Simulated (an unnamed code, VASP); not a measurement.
## Al2H3N2F (H-AlN-F chair under H-AlN-H chair, AC) in two plane-wave programs

Wanted: the spread between two codes on one cell, functional and k mesh. The cell is taken from a series of runs on this material, whose earlier steps may have relaxed or scaled it; both programs get it as it stands.

Program: the unnamed code. Level of theory: plane waves, with VASP 6.6.1 beside it; single point at PBE with D3(BJ). Results are calculated unless marked as measured.

**1. Starting point**

The cell holds 8 atoms: 1 F, 2 N, 2 Al and 3 H. Its edges and angles: a = 3.168 Å, b = 3.168 Å, c = 48.820 Å, α = 90.0°, β = 90.0°, γ = 120.0°. Vacuum lies along c.

**2. The unnamed code: relaxation, PBE with D3(BJ)**

The unnamed code runs on its default PAW (the set named soft_2) files.

This run makes the geometry at which the two programs are then compared.

input.yaml

```yaml
crystal:
  lattice:
    - [3.168, 0.0, 0.0]
    - [-1.584, 2.7435684792, 0.0]
    - [0.0, 0.0, 48.8200000018]
  atoms:
    - { symbol: F, position: [0.6666666667, 0.3333333333, 0.4086439983] }
    - { symbol: "N", position: [0.6666666667, 0.3333333333, 0.4348627612] }
    - { symbol: Al, position: [0.3333333333, 0.6666666667, 0.4479721426] }
    - { symbol: H, position: [0.3333333333, 0.6666666667, 0.4791069234] }
    - { symbol: H, position: [0.3333333333, 0.6666666667, 0.5262187628] }
    - { symbol: "N", position: [0.3333333333, 0.6666666667, 0.5471118394] }
    - { symbol: Al, position: [0.0, 0.0, 0.5602212208] }
    - { symbol: H, position: [0.0, 0.0, 0.5913560017] }
  periodic: [true, true, false]
kpoints:
  mp_grid: { grid: [12, 12, 1] }
hamiltonian:
  xc: pbe
  dispersion: d3bj
scf:
  occupations: { method: fermi_dirac, width: 0.05 }
  convergence: { dr2_threshold: 1.0e-09 }
relax:
  f_tol: 0.004
  max_steps: 90
  cell: {}
output:
  write_potential: true
  write_density: true
  volumetric_format: npy
```

Command:

```bash
> dft run input.yaml --threads 2 --pin off --max-ram 3072MiB --backend cpu --events-out ev --progress --plain --runs-dir out
```

Numbers of over 12 decimals in the logs are rounded to 6 here.

Output:

```text
Warning: relax.cell: scf.convergence.dr2_threshold = 1e-9 eV is looser than the 2.23484662099e-10 eV advised for a relaxation that steers and ends on the stress (1e-10 eV for each atom of the cell: 8, times the square of relax.cell.stress_2d_tol = 0.05 N/m over 18.9 Å (the atoms' height at the walk's start and 5 Å past either face), 2.643e-2 GPa, over a crystal's default 0.05). What an SCF threshold leaves in a stress goes as its square root, and in the free energy as the threshold itself, and one threshold admits the most on a small cell: [figures from the program's tests cut] Set scf.convergence.dr2_threshold to 2.23484662099e-10 eV or tighter. [rest of the remark cut]
Engine: dft, x86_64-unknown-linux-gnu
Pseudopotentials: kind: paw
Pseudopotential: F, paw, valence charge 7, recommended cutoff 420 eV (normal), F.paw
Pseudopotential: N, paw, valence charge 5, recommended cutoff 420 eV (normal), N.paw
Pseudopotential: Al, paw, valence charge 3, recommended cutoff 420 eV (normal), Al.paw
Pseudopotential: H, paw, valence charge 1, recommended cutoff 420 eV (normal), H.paw
Functional definition: PBE
  parameter kappa = 0.804
  parameter beta = 0.066725
  exchange = pbe_x(kappa = kappa, mu = beta*pi^2/3)
  correlation = pbe_c(beta = beta)
Crystal: 8 atoms, lattice volume = 424.325 Å³
Basis set: ecut = 420 eV, 8239 PW (Γ), exchange–correlation on 48×48×720 points (8 copies of the dense FFT grid, shifted against one another)
Bands: 21, of which v1, the nominal top of the filled ones, is band 13 counted from 1 (12 counted from 0)
Symmetry: 6 space group operations
Space group: P3m1 (ITA 156), of the structure as read, at distance tolerance 7.5e-5 Å
k-points: 19 of 144 (time reversal used)
Non-local potential: F, projectors of the file, l = 0: 2, l = 1: 2, l = 2: 1
Non-local potential: N, projectors of the file, l = 0: 2, l = 1: 2, l = 2: 1
Non-local potential: Al, projectors of the file, l = 0: 2, l = 1: 2, l = 2: 1
Non-local potential: H, projectors of the file, l = 0: 2, l = 1: 1
PAW form: soft (Blöchl's): semilocal exchange-correlation on the pseudo side does not see the compensation charge
PAW one-centre angular grid: F, 110 points (default); XC on 64 Gauss nodes
PAW one-centre angular grid: N, 110 points (default); XC on 64 Gauss nodes
PAW one-centre angular grid: Al, 110 points (default); XC on 64 Gauss nodes
PAW one-centre angular grid: H, 110 points (default); XC on 64 Gauss nodes
Initial density: superposition of atomic densities (neutral atoms: chi_scale 0, normalization atom), corrected by the library's trained network
Initial wavefunctions: pseudopotential atomic-orbital guess
Functional: x = pbe(κ = 0.804, μ = 0.219515), c = pbe(β = 0.066725)
SCF iter   1: F=—  HF=-2699.929745 eV  |F-HF|=—  |Δ(HF+E_count)|=         —  Δρ=4.69e-3  dr2=3.71e-1  ethr=1.77e-3  ⟨swp⟩=13.3  Hψ=3616  notcnv=0  defer=14
preconditioner: auto → Resta (q_TF=auto, 1.713 Å⁻¹)  ε∞=1.5  [insulator: Δε(μ)=1.992 eV  Ē_g=12.483 eV  σ=0.050 eV  W_gap=1.00  n_scr=26 (ndim 8)  ℏωp=8.8 eV  f_vac=0.760  D(μ)=0.00/eV (n_scr^D=0)  ε∞_Penn≈1.5  vacuum switching on, ρ_ref=1.1e-2 e/Å³]
SCF iter   2: F=—  HF=-2699.809611 eV  |F-HF|=—  |Δ(HF+E_count)|=   1.20e-1  Δρ=4.04e-3  dr2=5.72e-2  ethr=1.43e-3  ⟨swp⟩=4.6  Hψ=1022  notcnv=0  defer=36
preconditioner: auto → LDOS  [insulator: Δε(μ)=0.265 eV  Ē_g=12.289 eV  σ=0.050 eV  W_gap=0.72  n_scr=26 (ndim 8)  ℏωp=8.8 eV  f_vac=0.761  D(μ)=0.29/eV (n_scr^D=4)  ε∞_Penn≈1.5  β→1.0]
SCF iter   3: F=—  HF=-2699.799904 eV  |F-HF|=—  |Δ(HF+E_count)|=   9.71e-3  Δρ=1.61e-3  dr2=3.13e-2  ethr=2.20e-4  ⟨swp⟩=4.3  Hψ=1182  notcnv=0  defer=35
SCF iter   4: F=—  HF=-2699.796671 eV  |F-HF|=—  |Δ(HF+E_count)|=   3.23e-3  Δρ=1.06e-3  dr2=7.44e-3  ethr=1.20e-4  ⟨swp⟩=3.8  Hψ=680  notcnv=0  defer=35
SCF iter   5: F=—  HF=-2699.795540 eV  |F-HF|=—  |Δ(HF+E_count)|=   1.13e-3  Δρ=3.65e-4  dr2=6.71e-3  ethr=2.86e-5  ⟨swp⟩=2.8  Hψ=897  notcnv=0  defer=38
SCF iter   6: F=—  HF=-2699.795283 eV  |F-HF|=—  |Δ(HF+E_count)|=   2.57e-4  Δρ=2.72e-4  dr2=8.68e-4  ethr=2.58e-5  ⟨swp⟩=2.1  Hψ=425  notcnv=0  defer=38
SCF iter   7: F=—  HF=-2699.795335 eV  |F-HF|=—  |Δ(HF+E_count)|=   5.19e-5  Δρ=1.23e-4  dr2=7.61e-4  ethr=3.34e-6  ⟨swp⟩=2.3  Hψ=584  notcnv=0  defer=38
SCF iter   8: F=—  HF=-2699.795309 eV  |F-HF|=—  |Δ(HF+E_count)|=   2.56e-5  Δρ=2.80e-5  dr2=5.24e-5  ethr=2.93e-6  ⟨swp⟩=1.7  Hψ=394  notcnv=0  defer=38
[...]
SCF iter   2: F=—  HF=-2700.560964 eV  |F-HF|=—  |Δ(HF+E_count)|=   2.14e-5  Δρ=2.50e-4  dr2=2.95e-4  ethr=1.85e-6  ⟨swp⟩=2.8  Hψ=801  notcnv=0
SCF iter   3: F=—  HF=-2700.560930 eV  |F-HF|=—  |Δ(HF+E_count)|=   3.42e-5  Δρ=8.67e-5  dr2=3.51e-5  ethr=1.13e-6  ⟨swp⟩=3.5  Hψ=946  notcnv=0
[...]
SCF iter   5: F=—  HF=-2700.560919 eV  |F-HF|=—  |Δ(HF+E_count)|=   4.84e-5  Δρ=9.83e-6  dr2=3.11e-7  ethr=6.00e-9  ⟨swp⟩=3.2  Hψ=841  notcnv=0
SCF iter   6: F=—  HF=-2700.560919 eV  |F-HF|=—  |Δ(HF+E_count)|=   3.59e-7  Δρ=3.83e-6  dr2=3.35e-8  ethr=1.19e-9  ⟨swp⟩=2.6  Hψ=659  notcnv=0
SCF iter   7: F=—  HF=-2700.560920 eV  |F-HF|=—  |Δ(HF+E_count)|=   4.29e-7  Δρ=1.34e-6  dr2=6.61e-9  ethr=1.29e-10  ⟨swp⟩=3.3  Hψ=704  notcnv=0
SCF iter   8: F=-2700.560920 eV  HF=-2700.560920 eV  |F-HF|=2.92e-8  |Δ(HF+E_count)|=   5.72e-8  Δρ=3.39e-7  dr2=4.63e-10  ethr=3.85e-12  ⟨swp⟩=9.5  Hψ=2971  notcnv=0
SCF 8 converged in 8 iterations: F = -2700.560920 eV  dr2 = 4.63e-10
relax step   8: F+E_penalty+E_count = -2700.56091995 eV  Δ(F+E_penalty+E_count) = -9.655e-5 eV  max|allowed force component| = 3.185e-3 eV/Å  Δτ_max = 0.0036 Å  P = +0.007 N/m  Ω = 420.911 Å³  energy of the carried Pulay correction = +2.314e-3 eV  fix = [c, alpha, beta]  reactions: c +0.000 N/m  (8 SCF iters, accepted)
Initial wavefunctions: pseudopotential atomic-orbital guess (no wavefunctions were taken with the density)
iter 1 solved again at ethr=5.82e-7 eV; its pass at ethr=3.10e-3 eV (dr2=1.51e-4 eV) is discarded
SCF iter   1: F=—  HF=-2700.558843 eV  |F-HF|=—  |Δ(HF+E_count)|=         —  Δρ=2.78e-5  dr2=4.68e-7  ethr=5.82e-7  ⟨swp⟩=5.3  Hψ=5479  notcnv=0
preconditioner: auto → LDOS  [metal: Δε(μ)=0.123 eV  Ē_g=12.153 eV  σ=0.050 eV  W_gap=0.49  n_scr=26 (ndim 8)  ℏωp=8.9 eV  f_vac=0.762  D(μ)=0.58/eV (n_scr^D=6)  β→1.0]
SCF iter   2: F=—  HF=-2700.558833 eV  |F-HF|=—  |Δ(HF+E_count)|=   1.03e-5  Δρ=1.15e-5  dr2=3.37e-7  ethr=1.80e-9  ⟨swp⟩=3.4  Hψ=947  notcnv=0
SCF iter   3: F=—  HF=-2700.558833 eV  |F-HF|=—  |Δ(HF+E_count)|=   7.16e-8  Δρ=3.95e-6  dr2=6.42e-8  ethr=1.30e-9  ⟨swp⟩=2.0  Hψ=679  notcnv=0
SCF iter   4: F=—  HF=-2700.558833 eV  |F-HF|=—  |Δ(HF+E_count)|=   1.21e-7  Δρ=8.33e-7  dr2=1.65e-9  ethr=2.47e-10  ⟨swp⟩=3.3  Hψ=725  notcnv=0
SCF iter   5: F=-2700.558833 eV  HF=-2700.558833 eV  |F-HF|=6.52e-9  |Δ(HF+E_count)|=   3.25e-8  Δρ=2.57e-7  dr2=4.23e-10  ethr=3.85e-12  ⟨swp⟩=18.5  Hψ=3541  notcnv=0
SCF 9 converged in 5 iterations: F = -2700.558833 eV  dr2 = 4.23e-10
relax step   9: F+E_penalty+E_count = -2700.55883330 eV  Δ(F+E_penalty+E_count) = +2.087e-3 eV  max|allowed force component| = 3.442e-3 eV/Å  Δτ_max = 0.0000 Å  P = -0.045 N/m  Ω = 420.911 Å³  fix = [c, alpha, beta]  reactions: c -0.000 N/m  stress off target by 4.53e-2 N/m on what of the cell is left free  SCF on the basis re-selected at this cell (its energy is not comparable with the rows above)  (5 SCF iters)
basis re-selected at this cell: Δ(F+E_penalty+E_count) = +2.087e-3 eV, ΔP = -0.053 N/m vs the last step (what re-selecting the basis moved, of the pressure what is left beyond the Pulay correction that the steps carried, after the strain that the cell walked since its last selection, with what the two solves' SCF thresholds leave and, on support functions, any second-order correction that the steps lacked; it is no m [...]
WARN: The output density's exchange-correlation potential varies sharply where the density is thin. Do not read a vacuum level from v_tot or v_xc, or from such a field of the output density. On a cell that repeats whose density bears no net charge and no dipole along the vacuum's axis use v_es (v_loc + v_h of the components); under efield.dipole_correction with no amplitude use v_es + v_field, which holds any externa [...]
SCF converged after 5 iterations
Free energy (F): -2700.558833 eV
Harris-Foulkes:  -2700.558833 eV  (|F-HF|=6.52e-9)
Internal energy: -2700.553380 eV  (E = F + TS)
E sigma→0 (E₀):  -2700.556107 eV
Entropy (-TS):   -0.005454 eV (-0.682 meV/atom)
Fermi energy:    -6.323798 eV
--- Per-component energies (eV) ---
  E_band       = -386.794347
  E_kinetic    = 555.882295
  E_local      = -63443.883923  (includes V_loc(G=0)·N_el)
  E_nonlocal   = 190.113851
  E_hartree    = 31385.307030
  E_xc         = -305.594954
  E_vxc        = -346.387602  (∫ρ·V_xc dr)
  E_paw        = -1391.228535  (= ΣΔE_a)
  E_vpaw       = -113.130769  (= ΣTr[D̂ρ^β])
  E_aug_tail   = -0.001419  (compensation charges beyond the density's cutoff)
  E_ewald      = 30309.561758
  E_disp       = -0.709483  (pairwise vdW)
  E_smearing   = -0.005454  (= −TS)
  E_closure    = -0.000000  (closes the sum)
  Σ components = -2700.558833   (vs F -2700.558833, Δ=0.00e0)
--- Forces (eV/Å), atoms counted from 1 ---
  atom   1  F      0.00000000    -0.00000000     0.00247591
  atom   2  N     -0.00000000    -0.00000000    -0.00040978
  atom   3  Al     0.00000000    -0.00000000    -0.00344317
  atom   4  H     -0.00000000    -0.00000000     0.00159337
  atom   5  H     -0.00000000    -0.00000000    -0.00123208
  atom   6  N     -0.00000000    -0.00000000     0.00304227
  atom   7  Al     0.00000000    -0.00000000    -0.00225452
  atom   8  H      0.00000000     0.00000000     0.00022189
  max |Σ_I F_I| component: 6.10e-6 eV/Å
--- 2D stress c σ (N/m, compression-positive) ---
       -0.045332      -0.000000      -0.000000
       -0.000000      -0.045332       0.000000
       -0.000000       0.000000      -0.000000
  P = ½ c Tr σ = -0.0453 N/m
--- Band table (eV; the first three rows and the last of 19) ---
  k-point 0: bands = [... 9 lower, -10.1149, -8.0217, -7.2963, -7.2963, -6.3439, -4.3702, -2.0225, -1.9267, ... 4 higher]
  k-point 1: bands = [... 9 lower, -10.1531, -8.0802, -7.5280, -7.3593, -6.2206, -4.1351, -1.8627, -1.7495, ... 4 higher]
  k-point 2: bands = [... 9 lower, -10.2527, -8.6795, -7.5729, -7.5238, -5.9816, -3.5636, -1.4928, -1.4457, ... 4 higher]
  k-point 18: bands = [... 9 lower, -10.6718, -10.1638, -9.7450, -6.3885, -5.7154, -3.7045, -0.7713, -0.2570, ... 4 higher]
  the weakly bound empty levels are not read free of the cell's end (no_gap_told)
--- Relaxed structure (8 steps of the walk, 7 accepted, 1 SCFs on fresh bases) ---
  F+E_penalty+E_count = -2700.55883330 eV   max|allowed force component| = 3.442e-3 eV/Å   (the final SCF, on the basis selected at the relaxed cell)
  cell:  # Å, volume = 420.9110 Å³
    - [3.155229, 0.0, 0]
    - [-1.577615, 2.732509, 0]
    - [0, 0, 48.8200000018]
  atoms:
    - { symbol: F, position: [0.666667, 0.333333, 0.408174] }
    - { symbol: N, position: [0.666667, 0.333333, 0.438628] }
    - { symbol: Al, position: [0.333333, 0.666667, 0.450686] }
    - { symbol: H, position: [0.333333, 0.666667, 0.483191] }
    - { symbol: H, position: [0.333333, 0.666667, 0.522957] }
    - { symbol: N, position: [0.333333, 0.666667, 0.544033] }
    - { symbol: Al, position: [-9.826748793877404e-17, 1.570469117132886e-17, 0.557727] }
    - { symbol: H, position: [-9.541957463641187e-17, 1.6518380686289457e-17, 0.590097] }
```

It took 72 s on 2 threads of AMD EPYC 7B13 (Zen 3), shared host; peak memory 0.69 GiB.

The column dr2 measures how far the density is from self-consistency, as an energy; F and HF (Harris–Foulkes) agree once it is small.

(Continued in part 2 of 2.)

[Lines on the potential files, build, host, timing and source positions are cut from VASP's logs without a mark.]

[Logs are printed without paths, hosts, clocks, repeated set-up lines and the standing remarks that a program may print on its own settings, such as how far it seeks lower states.]

[Hosts, paths, dates, database ids (printed as entryN), source tags and the programs' standing remarks are cut or masked in the printed files.]
